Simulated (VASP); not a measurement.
Computed with vdW-DF2, VASP's PBE PAW potentials (set 64) (plane waves; VASP).

VASP input:

INCAR:
```
AGGAC  =  0.0
ALGO  =  Normal
EDIFF  =  1E-7
ENCUT  =  520
GGA  =  ML
ICHARG  =  11
ISMEAR  =  0
ISPIN  =  2
LASPH  =  .TRUE.
LCHARG  =  .FALSE.
LMAXMIX  =  4
LORBIT  =  11
LREAL  =  .FALSE.
LUSE_VDW  =  .TRUE.
LWAVE  =  .FALSE.
MAGMOM  =  0.0 -0.3 -0.3 -0.3
NELM  =  100
PREC  =  Accurate
SIGMA  =  0.05
SYSTEM  =  Ni3Al
ZAB_VDW  =  -1.8867
```

File POSCAR:
```
Ni3Al
3.640780
  0.9999999082   0.0000000000   0.0000000000
  0.0000000000   0.9999999082   0.0000000000
  0.0000000000   0.0000000000   0.9999999082
Al Ni
1 3
Cart
  0.0000000000   0.0000000000   0.0000000000
  0.0000000000   0.4999999541   0.4999999541
  0.4999999541   0.0000000000   0.4999999541
  0.4999999541   0.4999999541   0.0000000000
```

File KPOINTS:
```
k-points along high-symmetry lines
15
Line-mode
Reciprocal
  0.000000   0.000000   0.000000 ! GAMMA
  0.000000   0.500000   0.000000 ! X

  0.000000   0.500000   0.000000 ! X
  0.500000   0.500000   0.000000 ! M

  0.500000   0.500000   0.000000 ! M
  0.000000   0.000000   0.000000 ! GAMMA

  0.000000   0.000000   0.000000 ! GAMMA
  0.500000   0.500000   0.500000 ! R

  0.500000   0.500000   0.500000 ! R
  0.000000   0.500000   0.000000 ! X

  0.500000   0.500000   0.500000 ! R
  0.500000   0.500000   0.000000 ! M
```

POTCAR, in this order: Al Ni (PBE.64 set). Program: vasp_std. Read from the step before: CHGCAR.

Output

### OUTCAR
```
 ion  position               nearest neighbor table
   1  0.000  0.000  0.000-   2 2.57   3 2.57   4 2.57   2 2.57   3 2.57   2 2.57   4 2.57   2 2.57
                             3 2.57   4 2.57   3 2.57   4 2.57
   2  0.000  0.500  0.500-   1 2.57   3 2.57   4 2.57   1 2.57   4 2.57   1 2.57   3 2.57   1 2.57
                             3 2.57   4 2.57   4 2.57   3 2.57
   3  0.500  0.000  0.500-   1 2.57   2 2.57   4 2.57   1 2.57   4 2.57   2 2.57   4 2.57   4 2.57
                             1 2.57   2 2.57   1 2.57   2 2.57
   4  0.500  0.500  0.000-   1 2.57   2 2.57   3 2.57   2 2.57   3 2.57   1 2.57   3 2.57   3 2.57
                             1 2.57   2 2.57   2 2.57   1 2.57
  LATTYP: Found a simple cubic cell.
 ALAT       =     3.6407796659
 Subroutine PRICEL returns:
 Original cell was already a primitive cell.
 Subroutine GETGRP returns: Found 48 space group operations
The static configuration has the point symmetry O_h .
The dynamic configuration has the point symmetry O_h .
The overall configuration has the point symmetry O_h .
 Subroutine INISYM returns: Found 48 space group operations
   k-points           NKPTS =     90   k-points in BZ     NKDIM =     90   number of bands    NBANDS=     20
   number of dos      NEDOS =    301   number of ions     NIONS =      4
   total plane-waves  NPLWV =  21952
   dimension x,y,z NGX =    28 NGY =   28 NGZ =   28
   dimension x,y,z NGXF=    56 NGYF=   56 NGZF=   56
   ions per type =               1   3
   PREC   = accura    normal or accurate (medium, high low for compatibility)
   ISTART =      0    job   : 0-new  1-cont  2-samecut
   ICHARG =     11    charge: 1-file 2-atom 10-const
   ISPIN  =      2    spin polarized calculation?
   LNONCOLLINEAR =      F non collinear calculations
   LSORBIT =      F    spin-orbit coupling
   INIWAV =      1    electr: 0-lowe 1-rand  2-diag
   ENCUT  =  520.0 eV  38.22 Ry    6.18 a.u.   6.77  6.77  6.77*2*pi/ulx,y,z
   NELM   =    100;   NELMIN=  2; NELMDL= -5     # of ELM steps
   EDIFF  = 0.1E-06   stopping-criterion for ELM
   LREAL  =      F    real-space projection
   NLSPLINE    = F    spline interpolate recip. space projectors
   LMAXMIX     =    4 max onsite mixed and CHGCAR
   VOSKOWN=      0    Vosko Wilk Nusair interpolation
   EDIFFG = 0.1E-05   stopping-criterion for IOM
   NSW    =      0    number of steps for IOM
...
```

OSZICAR:
```
       N       E                     dE             d eps       ncg     rms          rms(c)
DAV:   1     0.196539854153E+03    0.19654E+03   -0.15008E+04  7216   0.209E+03
DAV:   2     0.766446228872E+00   -0.19577E+03   -0.18970E+03  7200   0.362E+02
DAV:   3    -0.833584360836E+01   -0.91023E+01   -0.85038E+01  7880   0.103E+02
DAV:   4    -0.854206997526E+01   -0.20623E+00   -0.20398E+00  8512   0.138E+01
DAV:   5    -0.854868021088E+01   -0.66102E-02   -0.66077E-02  9276   0.224E+00
DAV:   6    -0.854900117904E+01   -0.32097E-03   -0.32096E-03 10248   0.434E-01
DAV:   7    -0.854900486967E+01   -0.36906E-05   -0.36910E-05  9268   0.407E-02
DAV:   8    -0.854900494073E+01   -0.71054E-07   -0.70625E-07  6184   0.463E-03
   1 F= -.85490049E+01 E0= -.85455123E+01  d E =-.698528E-02  mag=    -0.6891
```

File OUTCAR:
```



 magnetization (x)

# of ion       s       p       d       tot
------------------------------------------
    1        0.001   0.005   0.000   0.007
    2        0.004   0.008  -0.309  -0.297
    3        0.004   0.008  -0.309  -0.297
    4        0.004   0.008  -0.309  -0.297
--------------------------------------------------
tot          0.012   0.030  -0.927  -0.885
```
(Selected blocks of OUTCAR.)

**OUTCAR**
```
 val. band max:        8.8151390935   @ k =   0.4286   0.5000   0.4286

 cond. band min:       8.8176318772   @ k =   0.3929   0.3929   0.3929



 spin component 1

 k-point     1 :       0.0000    0.0000    0.0000
  band No.  band energies     occupation
      1      -0.7434      1.00000
      2       4.8722      1.00000
      3       5.5903      1.00000
      4       5.5903      1.00000
      5       6.0181      1.00000
      6       6.0181      1.00000
      7       6.0181      1.00000
      8       7.6411      1.00000
      9       7.6411      1.00000
     10       7.6411      1.00000
     11       8.2805      1.00000
     12       8.2805      1.00000
     13       8.6923      0.99976
     14       9.0306      0.00000
     15       9.0306      0.00000
     16       9.0306      0.00000
     17       9.6455      0.00000
     18       9.6455      0.00000
     19       9.6455      0.00000
     20      15.0384      0.00000

 k-point     2 :       0.0000    0.0357    0.0000
  band No.  band energies     occupation
      1      -0.7286      1.00000
      2       4.8769      1.00000
      3       5.5801      1.00000
      4       5.5995      1.00000
      5       6.0196      1.00000
      6       6.0196      1.00000
      7       6.0217      1.00000
      8       7.6329      1.00000
      9       7.6329      1.00000
     10       7.6372      1.00000
     11       8.2729      1.00000
     12       8.2806      1.00000
     13       8.6872      0.99986
     14       8.9749      0.00000
     15       8.9749      0.00000
     16       9.0306      0.00000
     17       9.5742      0.00000
     18       9.7210      0.00000
     19       9.7210      0.00000
     20      15.0464      0.00000

 k-point     3 :       0.0000    0.0714    0.0000
  band No.  band energies     occupation
      1      -0.6842      1.00000
      2       4.8898      1.00000
      3       5.5491      1.00000
      4       5.6272      1.00000
...
```

The density is held fixed in this step, so its total energy and stress have no physical meaning. The k-points lie only along the band path, so the total and site moments, summed over them, aren't those of the crystal either. The compound is a metal: the "val. band max" and "cond. band min" lines don't mark a gap.

The compound is Ni3Al in the L1_2 structure. It was relaxed first, which changed the volume by +6 %.
